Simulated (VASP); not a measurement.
Level of theory: PBE GGA, VASP's PBE PAW potentials (set 64) (plane waves; VASP).

VASP ran on this input.

**INCAR**
```
! general
SYSTEM =Ag16
PREC   =Normal
ENCUT  =400
LREAL  =F
LASPH  =T

! electronic loop
EDIFF  =1E-5
NELM   =100
NELMIN =4
ALGO   =Normal
LMAXMIX=4

! smearing
ISMEAR =1
SIGMA  =0.1

! functional
GGA    =PE

! ions
IBRION =2
NSW    =50
ISIF   =2
EDIFFG =-0.03

! output
LWAVE  =T
LCHARG =F

! other
LDIPOL =T
IDIPOL =3
DIPOL  =0.5 0.5 0.5
```

KPOINTS:
```
kpoints
0
gamma
  5 5 1
0 0 0
```

POSCAR:
```
Ag16
1.0
  5.8654118103   0.0000000000   0.0000000000
  2.9327064122   5.0795965269   0.0000000000
  0.0000000000   0.0000000000  21.3803622366
Ag
16
Cartesian
  0.0000000000   0.0000000000   7.0983657840
  2.9327059052   0.0000000000   7.0983657840
  1.4663532061   2.5397982634   7.0983657840
  4.3990591113   2.5397982634   7.0983657840
  1.4663559698   0.8466011143   9.4929022134
  4.3990618749   0.8466011143   9.4929022134
  2.9327091759   3.3863993778   9.4929022134
  5.8654150810   3.3863993778   9.4929022134
 -0.0000027637   1.6931971491  11.8874600232
  2.9327031415   1.6931971491  11.8874600232
  1.4663504424   4.2329954126  11.8874600232
  4.3990563476   4.2329954126  11.8874600232
  0.0000000000   0.0000000000  14.2819964526
  2.9327059052   0.0000000000  14.2819964526
  1.4663532061   2.5397982634  14.2819964526
  4.3990591113   2.5397982634  14.2819964526
```

POTCAR, in this order: Ag (PBE.64 set). Program: vasp_std.

What VASP printed:

**OUTCAR**
```
 ion  position               nearest neighbor table
   1  0.000  0.000  0.332-   6 2.93   7 2.93   5 2.93   2 2.93   2 2.93   4 2.93   4 2.93   3 2.93
                             3 2.93
   2  0.500  0.000  0.332-   5 2.93   8 2.93   6 2.93   1 2.93   1 2.93   3 2.93   3 2.93   4 2.93
                             4 2.93
   3  0.000  0.500  0.332-   8 2.93   5 2.93   7 2.93   4 2.93   4 2.93   2 2.93   2 2.93   1 2.93
                             1 2.93
   4  0.500  0.500  0.332-   7 2.93   6 2.93   8 2.93   3 2.93   3 2.93   1 2.93   1 2.93   2 2.93
                             2 2.93
   5  0.167  0.167  0.444-   2 2.93   3 2.93   1 2.93   6 2.93   6 2.93   8 2.93   8 2.93   7 2.93
                             7 2.93  10 2.93   9 2.93  12 2.93
   6  0.667  0.167  0.444-   1 2.93   4 2.93   2 2.93   5 2.93   5 2.93   7 2.93   7 2.93   8 2.93
                             8 2.93   9 2.93  10 2.93  11 2.93
   7  0.167  0.667  0.444-   4 2.93   1 2.93   3 2.93   8 2.93   8 2.93   6 2.93   6 2.93   5 2.93
                             5 2.93  12 2.93  11 2.93  10 2.93
   8  0.667  0.667  0.444-   3 2.93   2 2.93   4 2.93   7 2.93   7 2.93   5 2.93   5 2.93   6 2.93
                             6 2.93  11 2.93  12 2.93   9 2.93
   9  0.833  0.333  0.556-  16 2.93  13 2.93  15 2.93  10 2.93  10 2.93  12 2.93  12 2.93  11 2.93
                            11 2.93   6 2.93   5 2.93   8 2.93
  10  0.333  0.333  0.556-  15 2.93  14 2.93  16 2.93   9 2.93   9 2.93  11 2.93  11 2.93  12 2.93
                            12 2.93   5 2.93   6 2.93   7 2.93
  11  0.833  0.833  0.556-  14 2.93  15 2.93  13 2.93  12 2.93  12 2.93  10 2.93  10 2.93   9 2.93
                             9 2.93   8 2.93   7 2.93   6 2.93
  12  0.333  0.833  0.556-  13 2.93  16 2.93  14 2.93  11 2.93  11 2.93   9 2.93   9 2.93  10 2.93
                            10 2.93   7 2.93   8 2.93   5 2.93
  13  0.000  0.000  0.668-  12 2.93   9 2.93  11 2.93  14 2.93  14 2.93  16 2.93  16 2.93  15 2.93
                            15 2.93
  14  0.500  0.000  0.668-  11 2.93  10 2.93  12 2.93  13 2.93  13 2.93  15 2.93  15 2.93  16 2.93
                            16 2.93
  15  0.000  0.500  0.668-  10 2.93  11 2.93   9 2.93  16 2.93  16 2.93  14 2.93  14 2.93  13 2.93
                            13 2.93
  16  0.500  0.500  0.668-   9 2.93  12 2.93  10 2.93  15 2.93  15 2.93  13 2.93  13 2.93  14 2.93
                            14 2.93
  LATTYP: Found a hexagonal cell.
 ALAT       =     5.8654128394
 C/A-ratio  =     3.6451589721
 Subroutine PRICEL returns following result:
  LATTYP: Found a hexagonal cell.
 ALAT       =     2.9327064197
 C/A-ratio  =     7.2903179442
...
```

File OSZICAR:
```
       N       E                     dE             d eps       ncg     rms          rms(c)
DAV:   1     0.989168126288E+03    0.98917E+03   -0.72387E+04  1050   0.120E+03
DAV:   2    -0.410054093808E+01   -0.99327E+03   -0.93195E+03  1153   0.285E+02
DAV:   3    -0.432062097149E+02   -0.39106E+02   -0.38219E+02  1123   0.540E+01
DAV:   4    -0.438469026083E+02   -0.64069E+00   -0.63908E+00  1227   0.695E+00
DAV:   5    -0.438614101963E+02   -0.14508E-01   -0.14500E-01  1163   0.104E+00    0.167E+01
DAV:   6    -0.406586276989E+02    0.32028E+01   -0.12008E+01  1138   0.144E+01    0.111E+01
DAV:   7    -0.405793694829E+02    0.79258E-01   -0.27211E-01  1107   0.238E+00    0.634E+00
DAV:   8    -0.405496778326E+02    0.29692E-01   -0.27393E-02  1130   0.109E+00    0.282E-01
DAV:   9    -0.405490874977E+02    0.59033E-03   -0.23605E-03  1124   0.638E-01    0.828E-02
DAV:  10    -0.405491254266E+02   -0.37929E-04   -0.80521E-04  1129   0.860E-02    0.437E-02
DAV:  11    -0.405491380030E+02   -0.12576E-04   -0.10659E-04  1131   0.104E-01    0.302E-02
DAV:  12    -0.405491701632E+02   -0.32160E-04   -0.59807E-05  1030   0.762E-02    0.110E-02
DAV:  13    -0.405492858874E+02   -0.11572E-03   -0.51288E-05   918   0.189E-02    0.558E-03
DAV:  14    -0.405492982792E+02   -0.12392E-04   -0.78975E-06   663   0.740E-03    0.304E-03
DAV:  15    -0.405493352739E+02   -0.36995E-04   -0.59371E-06   670   0.368E-03    0.249E-03
DAV:  16    -0.405493778049E+02   -0.42531E-04   -0.36688E-06   645   0.445E-03    0.170E-03
DAV:  17    -0.405494166740E+02   -0.38869E-04   -0.20109E-06   654   0.352E-03    0.940E-04
DAV:  18    -0.405494321832E+02   -0.15509E-04   -0.37805E-07   613   0.148E-03    0.339E-04
DAV:  19    -0.405494368595E+02   -0.46762E-05   -0.78107E-08   612   0.619E-04
   1 F= -.40549437E+02 E0= -.40549857E+02  d E =-.405494E+02
       N       E                     dE             d eps       ncg     rms          rms(c)
DAV:   1    -0.405516918123E+02   -0.22596E-02   -0.10150E+00  1050   0.284E+00    0.565E-02
DAV:   2    -0.405522524752E+02   -0.56066E-03   -0.56607E-03  1112   0.331E-01    0.346E-02
DAV:   3    -0.405522406040E+02    0.11871E-04   -0.95493E-05  1079   0.433E-02    0.259E-02
DAV:   4    -0.405522371913E+02    0.34127E-05   -0.32013E-05   811   0.242E-02
   2 F= -.40552237E+02 E0= -.40552398E+02  d E =-.280033E-02
       N       E                     dE             d eps       ncg     rms          rms(c)
DAV:   1    -0.405527375185E+02   -0.49691E-03   -0.91354E+00  1050   0.851E+00    0.177E-01
DAV:   2    -0.405577879362E+02   -0.50504E-02   -0.51076E-02  1102   0.992E-01    0.104E-01
DAV:   3    -0.405576752618E+02    0.11267E-03   -0.87539E-04  1103   0.132E-01    0.773E-02
DAV:   4    -0.405576302405E+02    0.45021E-04   -0.28223E-04  1084   0.745E-02    0.108E-02
DAV:   5    -0.405576256746E+02    0.45658E-05   -0.14094E-05   638   0.177E-02
   3 F= -.40557626E+02 E0= -.40557034E+02  d E =-.818882E-02
       N       E                     dE             d eps       ncg     rms          rms(c)
DAV:   1    -0.405342242661E+02    0.23406E-01   -0.36575E+01  1050   0.170E+01    0.383E-01
DAV:   2    -0.405544910944E+02   -0.20267E-01   -0.20519E-01  1102   0.198E+00    0.213E-01
DAV:   3    -0.405540185017E+02    0.47259E-03   -0.36169E-03  1095   0.269E-01    0.156E-01
DAV:   4    -0.405538242615E+02    0.19424E-03   -0.10259E-03  1092   0.157E-01    0.213E-02
DAV:   5    -0.405538067472E+02    0.17514E-04   -0.64109E-05  1095   0.399E-02    0.131E-02
DAV:   6    -0.405538055348E+02    0.12124E-05   -0.48798E-06   596   0.764E-03
   4 F= -.40553806E+02 E0= -.40551715E+02  d E =-.436868E-02
       N       E                     dE             d eps       ncg     rms          rms(c)
DAV:   1    -0.405492397158E+02    0.45670E-02   -0.17719E+01  1050   0.119E+01    0.248E-01
DAV:   2    -0.405589630964E+02   -0.97234E-02   -0.98396E-02  1070   0.138E+00    0.161E-01
DAV:   3    -0.405587378078E+02    0.22529E-03   -0.16606E-03  1087   0.185E-01    0.120E-01
DAV:   4    -0.405586034087E+02    0.13440E-03   -0.67639E-04  1084   0.106E-01    0.185E-02
DAV:   5    -0.405585915372E+02    0.11871E-04   -0.34919E-05   868   0.255E-02    0.872E-03
DAV:   6    -0.405585902041E+02    0.13331E-05   -0.48233E-06   578   0.763E-03
   5 F= -.40558590E+02 E0= -.40557555E+02  d E =-.915334E-02
       N       E                     dE             d eps       ncg     rms          rms(c)
DAV:   1    -0.405595556553E+02   -0.96412E-03   -0.32727E+00  1050   0.497E+00    0.926E-02
DAV:   2    -0.405615586836E+02   -0.20030E-02   -0.20263E-02  1063   0.604E-01    0.698E-02
DAV:   3    -0.405615303942E+02    0.28289E-04   -0.34426E-04  1119   0.736E-02    0.494E-02
DAV:   4    -0.405615100154E+02    0.20379E-04   -0.88866E-05  1062   0.389E-02    0.132E-02
DAV:   5    -0.405615128770E+02   -0.28616E-05   -0.78418E-06   603   0.136E-02
   6 F= -.40561513E+02 E0= -.40560094E+02  d E =-.292267E-02
       N       E                     dE             d eps       ncg     rms          rms(c)
DAV:   1    -0.405562154692E+02    0.52945E-02   -0.12357E+01  1050   0.966E+00    0.189E-01
DAV:   2    -0.405638246005E+02   -0.76091E-02   -0.77280E-02  1063   0.118E+00    0.136E-01
DAV:   3    -0.405637189084E+02    0.10569E-03   -0.13678E-03  1118   0.156E-01    0.940E-02
DAV:   4    -0.405636263642E+02    0.92544E-04   -0.30419E-04  1061   0.753E-02    0.267E-02
DAV:   5    -0.405636325016E+02   -0.61374E-05   -0.37914E-05   909   0.256E-02
   7 F= -.40563633E+02 E0= -.40561472E+02  d E =-.504230E-02
```

### OUTCAR
```
------------------------ aborting loop because EDIFF is reached ----------------------------------------
  FORCE on cell =-STRESS in cart. coord.  units (eV):
  Direction    XX          YY          ZZ          XY          YZ          ZX
  --------------------------------------------------------------------------------------
  Total       -2.8275518     -2.8275528     -0.7732977     -0.0000003      0.0000000      0.0000000
  in kB       -7.1117809     -7.1117834     -1.9449771     -0.0000007      0.0000000      0.0000000
  external PRESSURE =      -5.3895138 kB  Pullay stress =       0.0000000 kB
  volume of cell :      637.00
      direct lattice vectors                 reciprocal lattice vectors
     5.865411810  0.000000000  0.000000000     0.170491013 -0.098433032  0.000000000
     2.932706412  5.079596527  0.000000000     0.000000000  0.196866030  0.000000000
     0.000000000  0.000000000 21.380362237     0.000000000  0.000000000  0.046771892
 POSITION                                       TOTAL-FORCE (eV/Angst)
 -----------------------------------------------------------------------------------
      0.00000      0.00000      7.13647         0.000000      0.000000     -0.002060
      2.93271      0.00000      7.13647         0.000000      0.000000     -0.002060
      1.46635      2.53980      7.13647         0.000000      0.000000     -0.002060
      4.39906      2.53980      7.13647         0.000000      0.000000     -0.002060
      1.46636      0.84660      9.51292         0.000000     -0.000000      0.004767
      4.39906      0.84660      9.51292         0.000000     -0.000000      0.004767
      2.93271      3.38640      9.51292         0.000000     -0.000000      0.004767
      5.86542      3.38640      9.51292         0.000000     -0.000000      0.004767
      5.86541      1.69320     11.86745        -0.000000     -0.000000     -0.004767
      2.93270      1.69320     11.86745        -0.000000     -0.000000     -0.004767
      7.33176      4.23300     11.86745        -0.000000     -0.000000     -0.004767
      4.39906      4.23300     11.86745        -0.000000     -0.000000     -0.004767
      0.00000      0.00000     14.24389         0.000000      0.000000      0.002060
      2.93271      0.00000     14.24389         0.000000      0.000000      0.002060
      1.46635      2.53980     14.24389         0.000000      0.000000      0.002060
      4.39906      2.53980     14.24389         0.000000      0.000000      0.002060
 -----------------------------------------------------------------------------------
    total drift:                                0.000000      0.000000      0.000000
  FREE ENERGIE OF THE ION-ELECTRON SYSTEM (eV)
  ---------------------------------------------------
  free  energy   TOTEN  =       -40.5636325016 eV

  energy  without entropy=      -40.5571509601  energy(sigma->0) =      -40.56147199

 reached required accuracy - stopping structural energy minimisation
```
(Selected blocks of OUTCAR.)

**CONTCAR**
```
Ag16
   1.00000000000000
     5.8654118103000004    0.0000000000000000    0.0000000000000000
     2.9327064121999999    5.0795965268999996    0.0000000000000000
     0.0000000000000000    0.0000000000000000   21.3803622365999999
  Ag
    16
Direct
     0.0000000000000000    0.0000000000000000    0.3337861959944041
     0.5000000000000000    0.0000000000000000    0.3337861959944041
     0.0000000000000000    0.5000000000000000    0.3337861959944041
     0.5000000000000000    0.5000000000000000    0.3337861959944041
     0.1666669999999968    0.1666669999999968    0.4449371202267761
     0.6666669999999968    0.1666669999999968    0.4449371202267761
     0.1666669999999968    0.6666669999999968    0.4449371202267761
     0.6666669999999968    0.6666669999999968    0.4449371202267761
     0.8333330000000032    0.3333330000000032    0.5550628797732241
     0.3333330000000032    0.3333330000000032    0.5550628797732241
     0.8333330000000032    0.8333330000000032    0.5550628797732241
     0.3333330000000032    0.8333330000000032    0.5550628797732241
     0.0000000000000000    0.0000000000000000    0.6662138040055958
     0.5000000000000000    0.0000000000000000    0.6662138040055958
     0.0000000000000000    0.5000000000000000    0.6662138040055958
     0.5000000000000000    0.5000000000000000    0.6662138040055958
```

The cell is a thin slab with vacuum, built from Ag (fcc): (111) face.
